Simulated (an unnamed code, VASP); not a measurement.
# SnPt: VASP beside the unnamed code

Wanted: the spread between two codes on one cell, functional and k mesh. The cell is generated by rule, not measured, and may not be a known phase. The cell is taken from a series of runs on this material, whose earlier steps may have relaxed, scaled, displaced or heated it; both programs get it as it stands.

Method: plane waves, with VASP 6.6.1 beside it; LDA, in the unnamed code.

## 1. Starting point

Symmetry: F-43m, No. 216, cubic system. Conventional cell: a = 6.133 Å, b = 6.133 Å, c = 6.133 Å, α = 90.00°, β = 90.00°, γ = 90.00°. Nearest to Pt lie 4 Sn at 2.66 Å. Sn has 4 Pt at 2.66 Å nearest. Farther neighbours are not listed.

## 2. VASP: single point, LDA, pair 1

With cell and atoms fixed, the geometry can't cause a difference; cores, projectors, grids and the points listed under the comparison can.

Lines of VASP's logs that name or quote its potential files are left out.

Contents of INCAR:

```
SYSTEM = SnPt
PREC = Accurate
ENCUT = 500
EDIFF = 1E-06
NELM = 120
ISMEAR = 0
SIGMA = 0.1
LREAL = .FALSE.
ALGO = Normal
GGA = PW92
NBANDS = 18
LASPH = .TRUE.
LORBIT = 11
LWAVE = .FALSE.
LCHARG = .FALSE.
ISIF = 2
GGA_COMPAT = .FALSE.
KPAR = 2
```

Contents of POSCAR:

```
SnPt
1.0
    0.0000000000      3.0663100000      3.0663100000
    3.0663100000      0.0000000000      3.0663100000
    3.0663100000      3.0663100000      0.0000000000
Pt Sn
1 1
Direct
    0.0000000000      0.0000000000      0.0000000000
    0.2500000000      0.2500000000      0.2500000000
```

Contents of KPOINTS:

```
Automatic mesh
0
Gamma
6 6 6
0 0 0
```

Potentials, in the order of the species: Pt and Sn_d (LDA family, release 64).

Run with:

```bash
$ mpirun -np 2 vasp_std
```

Numbers of over 12 decimals in the logs are rounded to 6 here.

The log of the run:

```text
[banner, memory and clock lines left out]
running    2 mpi-ranks, on    1 nodes
 distrk:  each k-point on    1 cores,    2 groups
 distr:  one band on    1 cores,    1 groups

 POSCAR found type information on POSCAR PtSn
 POSCAR found :  2 types and       2 ions
|                                                                             |
|               ----> ADVICE to this user running VASP <----                  |
|                                                                             |
|     You enforced a specific xc type in the INCAR file but a different       |
|     [... a line on the potential file left out ...]
|     I HOPE YOU KNOW WHAT YOU ARE DOING!                                     |
|                                                                             |

 LDA part: xc-table for (Slater(with rela. corr.)+PW92), standard interpolation
 POSCAR, INCAR and KPOINTS ok, starting setup
 FFT: planning ... GRIDC
 FFT: planning ... GRID_SOFT
 FFT: planning ... GRID
 WAVECAR not read
 entering main loop
       N       E                     dE             d eps       ncg     rms          rms(c)
DAV:   1     0.182084996032E+03    0.18208E+03   -0.11913E+04   590   0.165E+03
DAV:   2     0.519056765355E+01   -0.17689E+03   -0.17095E+03   602   0.422E+02
DAV:   3    -0.115812316179E+02   -0.16772E+02   -0.16482E+02   688   0.112E+02
DAV:   4    -0.120401566980E+02   -0.45893E+00   -0.45861E+00   672   0.185E+01
DAV:   5    -0.120538925619E+02   -0.13736E-01   -0.13736E-01   722   0.328E+00    0.486E+00
DAV:   6    -0.118983458573E+02    0.15555E+00   -0.77161E-01   620   0.561E+00    0.206E+00
DAV:   7    -0.118565588906E+02    0.41787E-01   -0.97822E-02   758   0.284E+00    0.141E+00
DAV:   8    -0.118404768553E+02    0.16082E-01   -0.32355E-02   682   0.149E+00    0.156E-01
DAV:   9    -0.118402370327E+02    0.23982E-03   -0.15215E-03   760   0.532E-01    0.875E-02
DAV:  10    -0.118402254929E+02    0.11540E-04   -0.13955E-04   734   0.112E-01    0.250E-02
DAV:  11    -0.118402278053E+02   -0.23124E-05   -0.76317E-06   622   0.205E-02    0.215E-03
DAV:  12    -0.118402278417E+02   -0.36446E-07   -0.52142E-07   350   0.779E-03
   1 F= -.11840228E+02 E0= -.11837383E+02  d E =-.569056E-02
```

OUTCAR, selected parts (step 2):

```text
ion  position               nearest neighbor table
   1  0.000  0.000  0.000-   2 2.66   2 2.66   2 2.66   2 2.66
   2  0.250  0.250  0.250-   1 2.66   1 2.66   1 2.66   1 2.66

  LATTYP: Found a face centered cubic cell.
 ALAT       =     6.1326200000

 Subroutine GETGRP returns: Found 24 space group operations
 (whereof 24 operations were pure point group operations)

The static configuration has the point symmetry T_d .

 Found     16 irreducible k-points:

   k-points           NKPTS =     16   k-points in BZ     NKDIM =     16   number of bands    NBANDS=     18

   dimension x,y,z NGX =    32 NGY =   32 NGZ =   32
   dimension x,y,z NGXF=    64 NGYF=   64 NGZF=   64

   ENCUT  =  500.0 eV  36.75 Ry    6.06 a.u.   7.91  7.91  7.91*2*pi/ulx,y,z

   NELECT =      24.0000    total number of electrons

 k-points in reciprocal lattice and weights: Automatic mesh
   0.00000000  0.00000000  0.00000000       0.005
   0.16666667  0.00000000  0.00000000       0.037
   0.33333333  0.00000000  0.00000000       0.037
   0.50000000  0.00000000  0.00000000       0.019
   0.16666667  0.16666667  0.00000000       0.028
   0.33333333  0.16666667  0.00000000       0.111
   0.50000000  0.16666667  0.00000000       0.111
  -0.33333333  0.16666667  0.00000000       0.111
  -0.16666667  0.16666667  0.00000000       0.056
[...]
-0.33333333  0.33333333  0.16666667       0.111
  -0.33333333  0.50000000  0.16666667       0.056

 average (electrostatic) potential at core
       1 -68.6908       2-101.5324

 E-fermi :   5.0164

 k-point     1 :       0.0000    0.0000    0.0000
  band No.  band energies     occupation
    ...
      7       1.3493      2.00000
      8       1.3493      2.00000
      9       1.3493      2.00000
     10       2.5068      2.00000
     11       2.5068      2.00000
     12       9.3658      0.00000
     13      10.0626      0.00000
     14      10.0626      0.00000
     15      10.0626      0.00000
     16      11.5257      0.00000
    ...

 k-point     2 :       0.1667    0.0000    0.0000
  band No.  band energies     occupation
    ...
      7       1.2336      2.00000
      8       1.4280      2.00000
      9       1.4280      2.00000
     10       2.4847      2.00000
     11       2.4847      2.00000
     12       7.0635      0.00000
     13       9.2374      0.00000
     14       9.2374      0.00000
     15       9.9111      0.00000
     16      12.3119      0.00000
    ...

 k-point     3 :       0.3333    0.0000    0.0000
  band No.  band energies     occupation
    ...
      8       1.5490      2.00000
      9       1.5490      2.00000
     10       2.5121      2.00000
     11       2.5121      2.00000
     12       4.2557      2.00000
     13       8.2244      0.00000
     14       8.2244      0.00000
     15       9.6959      0.00000
     16      12.8287      0.00000
     17      12.8287      0.00000
    ...

  Total       -2.8556666     -2.8556666     -2.8556666     -0.0000000     -0.0000000      0.0000000
  in kB      -79.3487185    -79.3487185    -79.3487185     -0.0000000     -0.0000000      0.0000000
  external PRESSURE =     -79.3487185 kB  Pullay stress =       0.0000000 kB

  energy-cutoff  :      500.00
  volume of cell :       57.66
      direct lattice vectors                 reciprocal lattice vectors
     0.000000000  3.066310000  3.066310000    -0.163062443  0.163062443  0.163062443
     3.066310000  0.000000000  3.066310000     0.163062443 -0.163062443  0.163062443
     3.066310000  3.066310000  0.000000000     0.163062443  0.163062443 -0.163062443

 POSITION                                       TOTAL-FORCE (eV/Angst)
 -----------------------------------------------------------------------------------
      0.00000      0.00000      0.00000         0.000000      0.000000      0.000000
      1.53316      1.53316      1.53316        -0.000000     -0.000000     -0.000000
 -----------------------------------------------------------------------------------
    total drift:                                0.000000      0.000000      0.000000

  FREE ENERGIE OF THE ION-ELECTRON SYSTEM (eV)
  ---------------------------------------------------
  free  energy   TOTEN  =       -11.8402278417 eV

  energy  without entropy=      -11.8345372829  energy(sigma->0) =      -11.83738256

 total charge
# of ion       s       p       d       tot
------------------------------------------
    1        0.746   0.304   8.200   9.250
    2        1.199   1.029  10.035  12.263
--------------------------------------------------
tot          1.945   1.332  18.236  21.513

[... 3 further parts left out ...]
```

The k-mesh is coarse for a metal.

The run ends at a pressure of -7.93 GPa.

## 3. The unnamed code: single point, LDA, pair 1

The unnamed code runs on its default PAW (the set named soft_2) files.

The same cell, functional (in two slightly different forms), mesh and smearing now go to the unnamed code, which takes its cutoff from its data sets.

Contents of input.yaml:

```yaml
crystal:
  lattice:
    - [0.0, 3.06631, 3.06631]
    - [3.06631, 0.0, 3.06631]
    - [3.06631, 3.06631, 0.0]
  atoms:
    - { symbol: Pt, position: [0.0, 0.0, 0.0] }
    - { symbol: Sn, position: [0.25, 0.25, 0.25] }
kpoints:
  mp_grid: { grid: [6, 6, 6] }
hamiltonian:
  xc: lda
scf:
  occupations: { method: gaussian, width: 0.1 }
output:
  forces: true
  stress: true
  eigenvalues: true
```

Run with:

```bash
$ dft run input.yaml --threads 4 --pin off --max-ram 7168MiB --backend cpu --events-out ev --progress --plain --runs-dir out
```

The log of the run:

```text
Engine: dft, aarch64-unknown-linux-gnu
Pseudopotentials: kind: paw
Pseudopotential: Pt, paw, valence charge 18, recommended cutoff 420 eV (normal), Pt.paw
Pseudopotential: Sn, paw, valence charge 14, recommended cutoff 420 eV (normal), Sn.paw
Functional definition: SPW92
  exchange = slater_x
  correlation = pw_c
Crystal: 2 atoms, lattice volume = 57.660 Å³
Basis set: ecut = 420 eV, 1139 PW (Γ)
Bands: 20, of which v1, the nominal top of the filled ones, is band 16 counted from 1 (15 counted from 0)
Symmetry: 24 space group operations
Space group: F-43m (ITA 216), of the structure as read, at distance tolerance 3.9e-5 Å
k-points: 16 of 216 (time reversal used)
Non-local potential: Pt, projectors of the file, l = 0: 3, l = 1: 2, l = 2: 2, l = 3: 1
Non-local potential: Sn, projectors of the file, l = 0: 2, l = 1: 2, l = 2: 2, l = 3: 2
PAW form: soft (Blöchl's): semilocal exchange-correlation on the pseudo side does not see the compensation charge
PAW frozen core: Pt, regenerated for the run's functional, and the local potential with it (the file was generated under x = pbe(κ = 0.804, μ = 0.219515), c = pbe(β = 0.066725))
PAW frozen core: Sn, regenerated for the run's functional, and the local potential with it (the file was generated under x = pbe(κ = 0.804, μ = 0.219515), c = pbe(β = 0.066725))
PAW one-centre angular grid: Pt, 590 points (default); XC on 64 Gauss nodes
PAW one-centre angular grid: Sn, 590 points (default); XC on 64 Gauss nodes
Initial density: superposition of atomic densities (neutral atoms: chi_scale 0, normalization atom), corrected by the library's trained network
Initial wavefunctions: pseudopotential atomic-orbital guess
Functional: x = slater, c = lda
SCF iter   1: F=—  HF=-18124.370089 eV  |F-HF|=—  |Δ(HF+E_count)|=         —  Δρ=5.57e-3  dr2=1.12e-2  ethr=1.77e-3  ⟨swp⟩=5.8  Hψ=1489  notcnv=0
preconditioner: auto → LDOS  [insulator: Δε(μ)=0.199 eV  Ē_g=14.825 eV  σ=0.100 eV  W_gap=0.81  n_scr=14 (ndim 8)  ℏωp=24.0 eV  f_vac=0.074  D(μ)=1.14/eV (n_scr^D=8)  ε∞_Penn≈3.6  β→1.0]
SCF iter   2: F=—  HF=-18124.368151 eV  |F-HF|=—  |Δ(HF+E_count)|=   1.94e-3  Δρ=3.04e-3  dr2=4.91e-3  ethr=3.50e-5  ⟨swp⟩=2.0  Hψ=695  notcnv=0  defer=3
SCF iter   3: F=—  HF=-18124.365897 eV  |F-HF|=—  |Δ(HF+E_count)|=   2.25e-3  Δρ=4.86e-4  dr2=9.74e-5  ethr=1.54e-5  ⟨swp⟩=2.0  Hψ=506  notcnv=0  defer=3
SCF iter   4: F=—  HF=-18124.365867 eV  |F-HF|=—  |Δ(HF+E_count)|=   3.01e-5  Δρ=1.14e-4  dr2=7.28e-6  ethr=3.04e-7  ⟨swp⟩=2.0  Hψ=555  notcnv=0  defer=3
SCF iter   5: F=—  HF=-18124.365866 eV  |F-HF|=—  |Δ(HF+E_count)|=   1.14e-6  Δρ=2.77e-5  dr2=4.96e-7  ethr=2.27e-8  ⟨swp⟩=3.0  Hψ=582  notcnv=0  defer=3
SCF iter   6: F=-18124.365866 eV  HF=-18124.365866 eV  |F-HF|=3.61e-9  |Δ(HF+E_count)|=   1.03e-7  Δρ=5.85e-6  dr2=1.69e-8  ethr=3.13e-10  ⟨swp⟩=6.8  Hψ=1504  notcnv=0
SCF 1 converged in 6 iterations: F = -18124.365866 eV  dr2 = 1.69e-8
  greatest PAW one-centre occupation: 1.000 electrons in one spin orbital (limit 2), on the Pt atom at site 0 (counted from 0), in its partial waves of l = 0
SCF converged after 6 iterations
Free energy (F): -18124.365866 eV
Harris-Foulkes:  -18124.365866 eV  (|F-HF|=3.61e-9)
Internal energy: -18124.360041 eV  (E = F + TS)
E sigma→0 (E₀):  -18124.362953 eV
Entropy (-TS):   -0.005826 eV (-2.913 meV/atom)
Fermi energy:    9.384399 eV
--- Per-component energies (eV) ---
  E_band       = -469.946498
  E_kinetic    = 825.636147
  E_local      = -3668.449914  (includes V_loc(G=0)·N_el)
  E_nonlocal   = 180.569213
  E_hartree    = 1622.605202
  E_xc         = -636.980249
  E_vxc        = -398.304157  (∫ρ·V_xc dr)
  E_paw        = -13175.102819  (= ΣΔE_a)
  E_vpaw       = -654.608133  (= ΣTr[D̂ρ^β])
  E_aug_tail   = 0.000195  (compensation charges beyond the density's cutoff)
  E_ewald      = -3273.526584
  E_core_change = 0.888768  (= ΣΔE_core)
  E_smearing   = -0.005826  (= −TS)
  E_closure    = 0.000000  (closes the sum)
  Σ components = -18124.365866   (vs F -18124.365866, Δ=0.00e0)
--- Forces (eV/Å), atoms counted from 1 ---
  atom   1  Pt     0.00000000    -0.00000000    -0.00000000
  atom   2  Sn    -0.00000000     0.00000000    -0.00000000
  max |Σ_I F_I| component: 1.48e-16 eV/Å
--- Stress (GPa, compression-positive) ---
       -8.080896       0.000000       0.000000
        0.000000      -8.080896      -0.000000
        0.000000      -0.000000      -8.080896
  P = ⅓ Tr σ = -8.0809 GPa (-80.809 kbar)
--- Band table (eV; the first three rows and the last of 16) ---
  k-point 0: bands = [... 12 lower, 5.7356, 6.8930, 6.8930, 13.6942, 14.4401, 14.4401, 14.4401, 15.8973]
  k-point 1: bands = [... 12 lower, 5.8142, 6.8710, 6.8710, 11.4253, 13.6132, 13.6132, 14.2568, 16.6849]
  k-point 2: bands = [... 12 lower, 5.9351, 6.8991, 6.8991, 8.6271, 12.5994, 12.5994, 14.0425, 17.2032]
  k-point 15: bands = [... 12 lower, 6.4526, 6.8975, 7.1470, 7.7704, 9.0188, 9.7918, 15.7429, 15.9120]
```

Wall time 0.55 s (4 threads of Arm Neoverse V2, shared host).

The column dr2 measures how far the density is from self-consistency, as an energy; F and HF (Harris–Foulkes) agree once it is small.

The run ends at a pressure of -8.08 GPa.

## 4. Comparison

Known differences besides the potentials themselves: the data sets hold 32 valence electrons in the unnamed code (on its default PAW (the set named soft_2) files) and 24 in VASP; the cutoff is 420 eV in the unnamed code and 500 eV in VASP; VASP's log shows a relativistic correction to its local exchange, the unnamed code's none. Total energies have different zeros and are not compared.

The two programs side by side:

| quantity | unnamed code | VASP | difference |
| --- | --- | --- | --- |
| pressure (GPa) | -8.08 | -7.93 | -0.15 |

## 5. The unnamed code: single point, LDA, pair 2

With cell and atoms fixed, the geometry can't cause a difference; cores, projectors, grids and the points listed under the comparison can. This pair takes another cell of the material, with 4 atoms against 2 for the pair before.

The cell is taken from a series of runs on this material, whose earlier steps may have relaxed, scaled, displaced or heated it; both programs get it as it stands.

Contents of input.yaml:

```yaml
crystal:
  lattice:
    - [0.0, -2.9533293504, -2.9533293504]
    - [0.0, 2.9533293504, -2.9533293504]
    - [5.9066587008, 0.0, 0.0]
  atoms:
    - { symbol: Pt, position: [0.5480911536, 0.5480911536, 0.5] }
    - { symbol: Pt, position: [-0.0480911536, -0.0480911536, 0.0] }
    - { symbol: Sn, position: [0.0541761453, 0.4458238547, 0.75] }
    - { symbol: Sn, position: [0.4458238547, 0.0541761453, 0.25] }
kpoints:
  mp_grid: { grid: [10, 10, 6] }
hamiltonian:
  xc: lda
scf:
  occupations: { method: methfessel_paxton, width: 0.15 }
output:
  forces: true
  stress: true
  eigenvalues: true
```

The log of the run:

```text
[...]
Crystal: 4 atoms, lattice volume = 103.038 Å³
Basis set: ecut = 420 eV, 1963 PW (Γ)
Bands: 39, of which v1, the nominal top of the filled ones, is band 32 counted from 1 (31 counted from 0)
Symmetry: 4 space group operations
[...]
k-points: 124 of 600 (time reversal used)
[...]
k-point 0: bands = [... 28 lower, 8.5817, 8.6851, 9.0605, 11.4489, 11.7713, 15.1016, 15.7628, 16.2647, ... 3 higher]
  k-point 1: bands = [... 28 lower, 8.5390, 8.5517, 9.8522, 11.6968, 11.9329, 14.7592, 15.5509, 15.5949, ... 3 higher]
  k-point 2: bands = [... 28 lower, 8.5086, 8.5201, 11.1561, 12.3460, 12.3972, 14.0518, 14.3389, 14.4598, ... 3 higher]
  k-point 123: bands = [... 28 lower, 8.7066, 8.7066, 9.8574, 9.8574, 10.3401, 10.3401, 11.5547, 11.5547, ... 3 higher]
[key lines of the parts left out:]
SCF converged after 7 iterations
Free energy (F): -36249.124501 eV
Fermi energy:    11.110637 eV
P = ⅓ Tr σ = -3.5600 GPa (-35.600 kbar)
```

Run time: 9.7 s. Hardware: 4 threads of Arm Neoverse V2, shared host.

The run ends at a pressure of -3.56 GPa, with forces up to 0.13 eV/Å.

## 6. VASP: single point, LDA, pair 2

The same cell, functional (in two slightly different forms), mesh and smearing now go to VASP, with its own data sets.

INCAR: that of step 2 with these lines changed.

```diff
@@ -5,4 +5,4 @@
 NELM = 120
-ISMEAR = 0
-SIGMA = 0.1
+ISMEAR = 1
+SIGMA = 0.15
 LREAL = .FALSE.
@@ -10,3 +10,3 @@
 GGA = PW92
-NBANDS = 18
+NBANDS = 30
 LASPH = .TRUE.
```

Contents of POSCAR:

```
SnPt
1.0
    0.0000000000     -2.9533293504     -2.9533293504
    0.0000000000      2.9533293504     -2.9533293504
    5.9066587008      0.0000000000      0.0000000000
Pt Sn
2 2
Direct
    0.5480911536      0.5480911536      0.5000000000
    0.9519088464      0.9519088464      0.0000000000
    0.0541761453      0.4458238547      0.7500000000
    0.4458238547      0.0541761453      0.2500000000
```

Contents of KPOINTS:

```
Automatic mesh
0
Gamma
10 10 6
0 0 0
```

Run with:

```bash
$ mpirun -np 2 vasp_std
```

The log of the run:

```text
[banner, memory and clock lines left out]
running    2 mpi-ranks, on    1 nodes
[...]
[... a notice as in an earlier step ...]

 LDA part: xc-table for (Slater(with rela. corr.)+PW92), standard interpolation
 POSCAR, INCAR and KPOINTS ok, starting setup
[...]
entering main loop
       N       E                     dE             d eps       ncg     rms          rms(c)
DAV:   1     0.477947869572E+03    0.47795E+03   -0.22610E+04  7824   0.213E+03
DAV:   2     0.384344680913E+02   -0.43951E+03   -0.42108E+03  7744   0.579E+02
DAV:   3    -0.219247578776E+02   -0.60359E+02   -0.56943E+02  8444   0.172E+02
DAV:   4    -0.245219554232E+02   -0.25972E+01   -0.25750E+01  8580   0.401E+01
[...]
DAV:  10    -0.240617880676E+02    0.13122E-03   -0.71199E-04  8872   0.229E-01    0.342E-02
DAV:  11    -0.240617855863E+02    0.24813E-05   -0.47144E-05  9184   0.499E-02    0.135E-02
DAV:  12    -0.240617864595E+02   -0.87313E-06   -0.58501E-06  7818   0.205E-02
   1 F= -.24061786E+02 E0= -.24061689E+02  d E =-.291315E-03
```

OUTCAR, selected parts (step 6):

```text
  Total       -2.1520486     -1.3065222     -2.9786146      0.0000000      0.0000000      0.0000000
  in kB      -33.4631651    -20.3156974    -46.3158101      0.0000000      0.0000000      0.0000000
  external PRESSURE =     -33.3648909 kB  Pullay stress =       0.0000000 kB

 POSITION                                       TOTAL-FORCE (eV/Angst)
 -----------------------------------------------------------------------------------
      2.95333      0.00000     -3.23739        -0.000000     -0.000000      0.040970
      0.00000      0.00000     -5.62260        -0.000000     -0.000000     -0.040970
      4.42999      1.15666     -1.47666         0.000000      0.120572      0.000000
      1.47666     -1.15666     -1.47666        -0.000000     -0.120572      0.000000
 -----------------------------------------------------------------------------------
    total drift:                               -0.000000      0.000000     -0.000000

  FREE ENERGIE OF THE ION-ELECTRON SYSTEM (eV)
  ---------------------------------------------------
  free  energy   TOTEN  =       -24.0617864595 eV

  energy  without entropy=      -24.0614951444  energy(sigma->0) =      -24.06168935

[... 3 further parts left out ...]
[key lines of the parts left out:]
E-fermi :   6.2217
```

The run ends at a pressure of -3.34 GPa, with forces up to 0.12 eV/Å.

## 7. Comparison

What differs besides the data sets and the points named for the pairs above, as far as they apply: the data sets hold 64 valence electrons in the unnamed code (on its default PAW (the set named soft_2) files) and 48 in VASP. Total energies have different zeros and are not compared.

Compared:

| quantity | unnamed code | VASP | difference |
| --- | --- | --- | --- |
| pressure (GPa) | -3.56 | -3.34 | -0.22 |

Forces (eV/Å; atoms numbered as in POSCAR):

| atom | unnamed code x, y, z | VASP x, y, z |
| --- | --- | --- |
| Pt1 | 0.000, 0.000, 0.053 | 0.000, 0.000, 0.041 |
| Pt2 | 0.000, 0.000, -0.053 | 0.000, 0.000, -0.041 |
| Sn3 | 0.000, 0.133, 0.000 | 0.000, 0.121, 0.000 |
| Sn4 | 0.000, -0.133, 0.000 | 0.000, -0.121, 0.000 |

The forces differ by 7.0 meV/Å r.m.s., which is 13.5 % of the r.m.s. force of 0.052 eV/Å (both taken over all components).

(Continued in part 2 of 2.)

[Lines on the potential files, build, host, timing and source positions are cut from VASP's logs without a mark.]

[Logs are printed without paths, hosts, clocks, repeated set-up lines and the standing remarks that a program may print on its own settings, such as how far it seeks lower states.]

[Hosts, paths, dates, database ids (printed as entryN), source tags and the programs' standing remarks are cut or masked in the printed files.]

[VASP runs that did not converge can be left out without a line of their own.]
